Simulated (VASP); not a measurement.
# LaMgPd (P1) in VASP: further runs

LaMgPd is run at these levels: PBEsol; tasks: single point.

Program: VASP 6.6.1. These are calculated values, not measurements. Logs are shortened: lines on timing, memory, paths and dates and some standing lists are left out, and cuts for length are marked.

## 1. The cell of the first run

The typed cell holds 9 atoms: a = 7.682 Å, b = 7.682 Å, c = 4.192 Å, α = 90.00°, β = 90.00°, γ = 120.00°.

## 2. Single point, PBEsol

Contents of INCAR:

```
SYSTEM = LaMgPd
  PREC = Accurate
  ENCUT = 520
  EDIFF = 1E-7
  ISMEAR = -1
  SIGMA = 0.05
  LREAL = .FALSE.
  LASPH = .TRUE.
  NELM = 80
  ALGO = Normal
  ISIF = 2
  LWAVE = .FALSE.
  LCHARG = .FALSE.
  GGA = PS
  NBANDS = 44
```

Contents of KPOINTS:

```
regular mesh
0
G
  2 2 4
  0 0 0
```

Contents of POSCAR:

```
LaMgPd
1.0
    7.6817931700      0.0000001000      0.0000000000
   -3.8408970000      6.6526278000      0.0000000000
    0.0000000000      0.0000000000      4.1915110000
La Mg Pd
3 3 3
Direct
    0.5819897524     -0.0038780252      0.0049449948
    0.4203832137      0.4229082165      0.0022376179
   -0.0076112289      0.5854265589      0.0092577593
    0.2426275292     -0.0113081667      0.4971348041
    0.7600191241      0.7404610737      0.4913452452
    0.0075818182      0.2295507948      0.5216450583
    0.3367491476      0.6654266704      0.4883725702
    0.6704187945      0.3355717470      0.4848361367
    0.0024734369     -0.0025274224     -0.0032040951
```

Potentials or basis: VASP PAW PBE potentials, release 64 (La, Mg, Pd).

Started as:

```bash
$ cat potpaw_PBE.64/La/POTCAR potpaw_PBE.64/Mg/POTCAR potpaw_PBE.64/Pd/POTCAR > POTCAR
$ mpirun -np 1 vasp_std > vasp.out
```

OUTCAR:

```text
SYSTEM = LaMgPd
   PREC = Accurate
   ENCUT = 520
   EDIFF = 1E-7
   ISMEAR = -1
   LREAL = .FALSE.
   LASPH = .TRUE.
   NELM = 80
   ISIF = 2
   GGA = PS

 ion  position               nearest neighbor table
   1  0.582  0.996  0.005-   7 3.05   8 3.09   7 3.15   8 3.20   9 3.23   4 3.30   4 3.34   6 3.48
                             5 3.55   6 3.57   5 3.61
   2  0.420  0.423  0.002-   7 3.04   8 3.09   7 3.12   8 3.18   9 3.24   5 3.26   5 3.31   6 3.41
                             6 3.51   4 3.57   4 3.59
   3  0.992  0.585  0.009-   8 3.00   9 3.13   7 3.13   8 3.14   7 3.24   5 3.29   5 3.38   4 3.39
                             4 3.46   6 3.46   6 3.52
   4  0.243  0.989  0.497-   9 2.81   9 2.82   7 2.91   8 3.02   6 3.17   5 3.21   1 3.30   1 3.34
                             3 3.39   3 3.46   2 3.57   2 3.59
   5  0.760  0.740  0.491-   9 2.83   8 2.83   9 2.86   7 3.01   4 3.21   2 3.26   6 3.26   3 3.29
                             2 3.31   3 3.38   1 3.55   1 3.61
   6  0.008  0.230  0.522-   9 2.66   9 2.82   7 3.03   8 3.08   4 3.17   5 3.26   2 3.41   3 3.46
                             1 3.48   2 3.51   3 3.52   1 3.57
   7  0.337  0.665  0.488-   4 2.91   5 3.01   6 3.03   2 3.04   1 3.05   2 3.12   3 3.13   1 3.15
                             3 3.24
   8  0.670  0.336  0.485-   5 2.83   3 3.00   4 3.02   6 3.08   2 3.09   1 3.09   3 3.14   2 3.18
                             1 3.20
   9  0.002  0.997  0.997-   6 2.66   4 2.81   4 2.82   6 2.82   5 2.83   5 2.86   3 3.13   1 3.23
                             2 3.24

  LATTYP: Found a hexagonal cell.
 ALAT       =     7.6817931700
 C/A-ratio  =     0.5456422618

  Lattice vectors:

 A1 = (   7.6817931700,   0.0000001000,   0.0000000000)
 A2 = (  -3.8408970000,   6.6526278000,   0.0000000000)
 A3 = (   0.0000000000,   0.0000000000,   4.1915110000)

Analysis of symmetry for initial positions (statically):
=====================================================================
 Subroutine PRICEL returns:
 Original cell was already a primitive cell.

 Routine SETGRP: Setting up the symmetry group for a
 hexagonal supercell.

 Subroutine GETGRP returns: Found  1 space group operations
 (whereof  1 operations were pure point group operations)
 out of a pool of 24 trial point group operations.

The static configuration has the point symmetry C_1 .

Analysis of symmetry for dynamics (positions and initial velocities):
=====================================================================
 Subroutine PRICEL returns:
 Original cell was already a primitive cell.

 Routine SETGRP: Setting up the symmetry group for a
 hexagonal supercell.

 Subroutine GETGRP returns: Found  1 space group operations
 (whereof  1 operations were pure point group operations)
 out of a pool of 24 trial point group operations.

The dynamic configuration has the point symmetry C_1 .

 Subroutine INISYM returns: Found  1 space group operations
 (whereof  1 operations are pure point group operations),
 and found     1 'primitive' translations

----------------------------------------------------------------------------------------

                                     Primitive cell

  volume of cell :     214.2034

  direct lattice vectors                    reciprocal lattice vectors
     7.681793170  0.000000100  0.000000000     0.130177938  0.075158278  0.000000000
    -3.840897000  6.652627800  0.000000000    -0.000000002  0.150316540  0.000000000
     0.000000000  0.000000000  4.191511000     0.000000000  0.000000000  0.238577449

  length of vectors
     7.681793170  7.681793177  4.191511000     0.150316540  0.150316540  0.238577449

  position of ions in fractional coordinates (direct lattice)
     0.581989752  0.996121975  0.004944995
     0.420383214  0.422908216  0.002237618
     0.992388771  0.585426559  0.009257759
     0.242627529  0.988691833  0.497134804
     0.760019124  0.740461074  0.491345245
     0.007581818  0.229550795  0.521645058
     0.336749148  0.665426670  0.488372570
     0.670418795  0.335571747  0.484836137
     0.002473437  0.997472578  0.996795905

  ion indices of the primitive-cell ions
   primitive index   ion index
                 1           1
                 2           2
                 3           3
                 4           4
                 5           5
                 6           6
                 7           7
                 8           8
                 9           9

----------------------------------------------------------------------------------------

 KPOINTS: regular mesh

Automatic generation of k-mesh.
 Grid dimensions read from file:
 generate k-points for:    2    2    4

 Generating k-lattice:

  Cartesian coordinates                     Fractional coordinates (reciprocal lattice)
     0.065088969  0.037579139  0.000000000     0.500000000 -0.000000000  0.000000000
    -0.000000001  0.075158270  0.000000000     0.000000000  0.500000000  0.000000000
     0.000000000  0.000000000  0.059644362     0.000000000  0.000000000  0.250000000

  Length of vectors
     0.075158270  0.075158270  0.059644362

  Shift w.r.t. Gamma in fractional coordinates (k-lattice)
     0.000000000  0.000000000  0.000000000

 Subroutine IBZKPT returns following result:
 ===========================================

 Found     12 irreducible k-points:

 Following reciprocal coordinates:
            Coordinates               Weight
  0.000000  0.000000  0.000000      1.000000
  0.500000  0.000000  0.000000      1.000000
  0.000000  0.500000  0.000000      1.000000
  0.500000  0.500000  0.000000      1.000000
  0.000000  0.000000  0.250000      2.000000
  0.500000  0.000000  0.250000      2.000000
  0.000000  0.500000  0.250000      2.000000
  0.500000  0.500000  0.250000      2.000000
  0.000000  0.000000  0.500000      1.000000
  0.500000  0.000000  0.500000      1.000000
  0.000000  0.500000  0.500000      1.000000
  0.500000  0.500000  0.500000      1.000000
   k-points           NKPTS =     12   k-points in BZ     NKDIM =     12   number of bands    NBANDS=     44
   number of dos      NEDOS =    301   number of ions     NIONS =      9
   total plane-waves  NPLWV = 115200
   dimension x,y,z NGX =    60 NGY =   60 NGZ =   32
   dimension x,y,z NGXF=   120 NGYF=  120 NGZF=   64
   ions per type =               3   3   3
   NGX,Y,Z   is equivalent  to a cutoff of  12.98, 12.98, 12.69 a.u.
   NGXF,Y,Z  is equivalent  to a cutoff of  25.97, 25.97, 25.38 a.u.
 SYSTEM =  LaMgPd
   PREC   = accura    normal or accurate (medium, high low for compatibility)
   ISTART =      0    job   : 0-new  1-cont  2-samecut
   ICHARG =      2    charge: 1-file 2-atom 10-const
   ISPIN  =      1    spin polarized calculation?
   LNONCOLLINEAR =      F non collinear calculations
   LSORBIT =      F    spin-orbit coupling
   LASPH  =      T    aspherical Exc in radial PAW
   ENCUT  =  520.0 eV  38.22 Ry    6.18 a.u.  14.28 14.28  7.79*2*pi/ulx,y,z
   NELM   =     80;   NELMIN=  2; NELMDL= -5     # of ELM steps
   EDIFF  = 0.1E-06   stopping-criterion for ELM
   LREAL  =      F    real-space projection
   EDIFFG = 0.1E-05   stopping-criterion for IOM
   NSW    =      0    number of steps for IOM
   IBRION =     -1    ionic relax: 0-MD 1-quasi-New 2-CG
   NFREE  =      0    steps in history (QN), initial steepest desc. (CG)
   ISIF   =      2    stress and relaxation
   ISYM   =      2    0-nonsym 1-usesym 2-fastsym
   POTIM  = 0.5000    time-step for ionic-motion
   TEBEG  =    0.0;   TEEND  =   0.0 temperature during run
   PSTRESS=    0.0 pullay stress
   NELECT =      69.0000    total number of electrons
   NUPDOWN=      -1.0000    fix difference up-down
   EMIN   =  10.00;   EMAX   =-10.00  energy-range for DOS
   EFERMI =   0.00;   METHOD = LEGACY
   ISMEAR =    -1;   SIGMA  =   0.05  broadening in eV -4-tet -1-fermi 0-gaus
   EFERMI_NEDOS =   21; number of points for ismear=-14 and -15
   IALGO  =     38    algorithm
   IMIX   =      4    mixing-type and parameters
     AMIX     =   0.40;   BMIX     =  1.00
     AMIX_MAG =   1.60;   BMIX_MAG =  1.00
  volume/ion in A,a.u.               =      23.80       160.61
  Fermi-wavevector in a.u.,A,eV,Ry     =   1.122231  2.120710 17.135219  1.259403
  Thomas-Fermi vector in A             =   2.258890
   LORBIT       =      0    0 simple, 1 ext, 2 COOP (PROOUT), +10 PAW based schemes
   GGA     = PS    functional components
   LHFCALC =     F    Hartree Fock is set to
   AEXX    =    0.0000 exact exchange contribution
   IVDW    =     0    specifies the selected vdW correction
   LEPSILON=     F    determine dielectric tensor
   LRPA    =     F    only Hartree local field effects (RPA)
 non-spin polarized calculation
  energy-cutoff  :      520.00
  volume of cell :      214.20
 maximum number of plane-waves:      5800
 NGX is ok and might be reduce to    60
   NGX = 29   NGY = 29   NGZ = 15

 number of electron      68.9999999 magnetization

 Free energy of the ion-electron system (eV)
  ---------------------------------------------------
  ext. energy  EPLUGINS =         0.00000000
  ---------------------------------------------------
  free energy    TOTEN  =       -44.81230223 eV

  energy without entropy =      -44.77399890  energy(sigma->0) =      -44.79315056

 E-fermi :   6.9150     XC(G=0): -10.2715

 val. band max:        6.9144659814   @ k =   0.5000   0.5000   0.2500
 cond. band min:       6.9187832780   @ k =   0.0000   0.5000   0.2500
 fundamental gap:      0.0043172966
 Fermi energy:         6.9149809508

 k-point     1 :       0.0000    0.0000    0.0000
  band No.  band energies     occupation
      1     -25.7139      2.00000
      2     -25.6586      2.00000
      3     -25.6344      2.00000
      4      -9.7848      2.00000
      5      -9.6101      2.00000
      6      -9.5734      2.00000
[... 36 lines left out ...]
     43       8.7366      0.00000
     44       8.7532      0.00000

 k-point     2 :       0.5000    0.0000    0.0000
  band No.  band energies     occupation
      1     -25.7073      2.00000
      2     -25.6539      2.00000
      3     -25.6459      2.00000
      4      -9.7129      2.00000
      5      -9.5583      2.00000
      6      -9.5075      2.00000
[... 36 lines left out ...]
     43       8.8917      0.00000
     44       8.9110      0.00000

 k-point     3 :       0.0000    0.5000    0.0000
  band No.  band energies     occupation
      1     -25.7015      2.00000
      2     -25.6709      2.00000
      3     -25.6347      2.00000
      4      -9.7108      2.00000
      5      -9.5615      2.00000
      6      -9.4953      2.00000
[... 36 lines left out ...]
     43       8.8864      0.00000
     44       8.9223      0.00000

 k-point     4 :       0.5000    0.5000    0.0000
  band No.  band energies     occupation
      1     -25.7053      2.00000
      2     -25.6596      2.00000
      3     -25.6422      2.00000
      4      -9.7103      2.00000
      5      -9.5282      2.00000
      6      -9.5009      2.00000
[... 318 lines left out ...]
     43       8.8042      0.00000
     44       8.8717      0.00000

 k-point    11 :       0.0000    0.5000    0.5000
  band No.  band energies     occupation
      1     -25.6837      2.00000
      2     -25.6515      2.00000
      3     -25.6182      2.00000
      4      -9.6478      2.00000
      5      -9.6229      2.00000
      6      -9.6061      2.00000
[... 36 lines left out ...]
     43       8.8073      0.00000
     44       8.8711      0.00000

 k-point    12 :       0.5000    0.5000    0.5000
  band No.  band energies     occupation
      1     -25.6869      2.00000
      2     -25.6416      2.00000
      3     -25.6250      2.00000
      4      -9.6453      2.00000
      5      -9.6337      2.00000
      6      -9.5872      2.00000
[... 36 lines left out ...]
     43       8.7949      0.00000
     44       8.8422      0.00000

------------------------ aborting loop because EDIFF is reached ----------------------------------------

  FORCE on cell =-STRESS in cart. coord.  units (eV):
  Direction    XX          YY          ZZ          XY          YZ          ZX
  --------------------------------------------------------------------------------------
  -------------------------------------------------------------------------------------
  Total       -2.6690665     -3.3639294     -1.0817769      0.2430841      0.0103906     -0.0436049
  in kB      -19.9638146    -25.1611799     -8.0913661      1.8181957      0.0777186     -0.3261513
  external PRESSURE =     -17.7387869 kB  Pullay stress =       0.0000000 kB

 VOLUME and BASIS-vectors are now :
 -----------------------------------------------------------------------------
  energy-cutoff  :      520.00
  volume of cell :      214.20
      direct lattice vectors                 reciprocal lattice vectors
     7.681793170  0.000000100  0.000000000     0.130177938  0.075158278  0.000000000
    -3.840897000  6.652627800  0.000000000    -0.000000002  0.150316540  0.000000000
     0.000000000  0.000000000  4.191511000     0.000000000  0.000000000  0.238577449

 POSITION                                       TOTAL-FORCE (eV/Angst)
 -----------------------------------------------------------------------------------
      0.64472      6.62683      0.02073         0.370700      0.015825     -0.130293
      1.60495      2.81345      0.00938        -0.058940     -0.462886     -0.103531
      5.37476      3.89463      0.03880         0.542328     -0.328775     -0.218159
     -1.93365      6.57740      2.08375        -0.322107      0.285013      0.069660
      2.99427      4.92601      2.05948        -0.229584      0.707225      0.186246
     -0.82344      1.52712      2.18648        -0.226062      0.070708     -0.388120
      0.03100      4.42684      2.04702        -0.069919      0.020374      0.173594
      3.86112      2.23243      2.03220        -0.053316     -0.124327      0.223928
     -3.81219      6.63581      4.17808         0.046899     -0.183158      0.186676
 -----------------------------------------------------------------------------------
    total drift:                               -0.000084     -0.000048     -0.000225

  FREE ENERGIE OF THE ION-ELECTRON SYSTEM (eV)
  ---------------------------------------------------
  free  energy   TOTEN  =       -44.8123022288 eV

  energy  without entropy=      -44.7739988950  energy(sigma->0) =      -44.79315056
```

Run time: 3.8 min. Hardware: 1 thread of AMD EPYC 7R43 (Zen 3), shared host; peak memory 0.36 GiB.

Results:

```
Free energy            : -44.8123 eV
Pressure               : -1.8 GPa
Largest force          : 0.767 eV/Å
Band gap on the k mesh : zero (an odd number of electrons rules out a gap without spin polarisation)
```

Forces in eV/Å, atoms in the order of the input:
```
La   0.371  0.016 -0.130
La  -0.059 -0.463 -0.104
La   0.542 -0.329 -0.218
Mg  -0.322  0.285  0.070
Mg  -0.230  0.707  0.186
Mg  -0.226  0.071 -0.388
Pd  -0.070  0.020  0.174
Pd  -0.053 -0.124  0.224
Pd   0.047 -0.183  0.187
```

Levels at points of the mesh, in eV from the Fermi level:
| k point | band 32 | band 33 | band 34 | band 35 | band 36 | band 37 |
| --- | --- | --- | --- | --- | --- | --- |
| (0.00, 0.00, 0.00) | -1.20 | -1.07 | -1.00 | 0.74 | 0.78 | 0.96 |
| (0.50, 0.00, 0.00) | -1.18 | -0.09 | 0.40 | 0.52 | 0.99 | 1.04 |
| (0.00, 0.50, 0.00) | -1.14 | -0.19 | 0.47 | 0.56 | 0.87 | 1.06 |
| (0.50, 0.50, 0.00) | -1.09 | -0.21 | 0.46 | 0.50 | 0.99 | 1.07 |
| (0.00, 0.00, 0.50) | -1.27 | -1.19 | -1.01 | 0.33 | 0.46 | 0.93 |
| (0.50, 0.00, 0.50) | -1.20 | -0.45 | -0.40 | -0.39 | -0.30 | 0.08 |
| (0.00, 0.50, 0.50) | -1.23 | -0.42 | -0.41 | -0.32 | -0.30 | 0.14 |
| (0.50, 0.50, 0.50) | -1.17 | -0.47 | -0.46 | -0.41 | -0.27 | 0.20 |

Caveat: the k points lie up to 0.47 Å⁻¹ apart, too coarse for converged energies and pressures of a metal; the PAW data sets were made with another functional, which shifts forces and pressure a little; spin-orbit coupling is left out, which moves the levels of the heavy elements.

## 3. Single point, PBEsol

Contents of INCAR:

```
SYSTEM = LaMgPd
  ALGO = Normal
  EDIFF = 1E-7
  ENCUT = 520
  GGA = PS
  ISIF = 2
  ISMEAR = -1
  LASPH = .True.
  LCHARG = .False.
  LREAL = .False.
  LWAVE = .False.
  NBANDS = 44
  NELM = 60
  PREC = Accurate
  SIGMA = 0.05
```

Contents of KPOINTS:

```
k-points
0
Gamma
  2 2 4
  0 0 0
```

Contents of POSCAR:

```
LaMgPd
1.0
    7.6817931700      0.0000001000      0.0000000000
   -3.8408970000      6.6526278000      0.0000000000
    0.0000000000      0.0000000000      4.1915110000
La Mg Pd
3 3 3
Direct
    0.5802137352     -0.0067317847      0.0078804517
    0.4238969927      0.4261314540      0.0070945776
   -0.0071240528      0.5863066623      0.0125675443
    0.2457549486     -0.0159231852      0.4763473125
    0.7522838448      0.7238285486      0.4769547306
    0.0050375217      0.2239253486      0.5232208624
    0.3405344833      0.6701667521      0.4762344653
    0.6745060471      0.3387810051      0.4773013837
    0.0068767125     -0.0056482945     -0.0048734215
```

Potentials or basis: VASP PAW PBE potentials, release 64 (La, Mg, Pd).

Started as:

```bash
$ cat potpaw_PBE.64/La/POTCAR potpaw_PBE.64/Mg/POTCAR potpaw_PBE.64/Pd/POTCAR > POTCAR
$ mpirun -np 1 vasp_std > vasp.out
```

It took 3.5 min on 1 thread of AMD EPYC 7R43 (Zen 3), shared host; peak memory 0.36 GiB.

The run converged. Its results:

```yaml
Free_energy: -44.5687 eV
Pressure: -1.3 GPa
Largest_force: 1.373 eV/Å
Band_gap_on_the_k_mesh: zero (an odd number of electrons rules out a gap without spin polarisation)
```

Forces in eV/Å, atoms in the order of the input:
```
La   0.560  0.092 -0.370
La  -0.259 -0.813 -0.405
La   0.691 -0.437 -0.489
Mg  -0.512  0.437  0.438
Mg  -0.207  1.268  0.484
Mg  -0.146  0.080 -0.413
Pd  -0.047 -0.094  0.322
Pd  -0.041 -0.318  0.310
Pd  -0.038 -0.217  0.122
```

Stress tensor (GPa, compression positive):
```
-1.55  0.28 -0.12
 0.28 -2.04  0.19
-0.12  0.19 -0.29
```

Levels at points of the mesh, in eV from the Fermi level:
| k point | band 31 | band 32 | band 33 | band 34 | band 35 | band 36 | band 37 | band 38 |
| --- | --- | --- | --- | --- | --- | --- | --- | --- |
| (0.00, 0.00, 0.00) | -1.45 | -1.24 | -1.06 | -1.00 | 0.70 | 0.72 | 0.91 | 1.05 |
| (0.50, 0.00, 0.00) | -2.03 | -1.23 | -0.11 | 0.33 | 0.47 | 0.90 | 1.00 | 1.06 |
| (0.00, 0.50, 0.00) | -2.07 | -1.17 | -0.23 | 0.43 | 0.50 | 0.76 | 1.00 | 1.08 |
| (0.50, 0.50, 0.00) | -2.15 | -1.11 | -0.27 | 0.42 | 0.44 | 0.94 | 1.00 | 1.06 |
| (0.00, 0.00, 0.50) | -1.59 | -1.31 | -1.21 | -1.02 | 0.27 | 0.47 | 0.92 | 0.95 |
| (0.50, 0.00, 0.50) | -2.03 | -1.23 | -0.47 | -0.44 | -0.42 | -0.29 | 0.07 | 0.63 |
| (0.00, 0.50, 0.50) | -2.06 | -1.25 | -0.49 | -0.44 | -0.33 | -0.29 | 0.16 | 0.61 |
| (0.50, 0.50, 0.50) | -2.06 | -1.19 | -0.53 | -0.48 | -0.44 | -0.29 | 0.21 | 0.68 |

Caveat: the k points lie up to 0.47 Å⁻¹ apart, too coarse for converged energies and pressures of a metal; the PAW data sets were made with another functional, which shifts forces and pressure a little; spin-orbit coupling is left out, which moves the levels of the heavy elements.
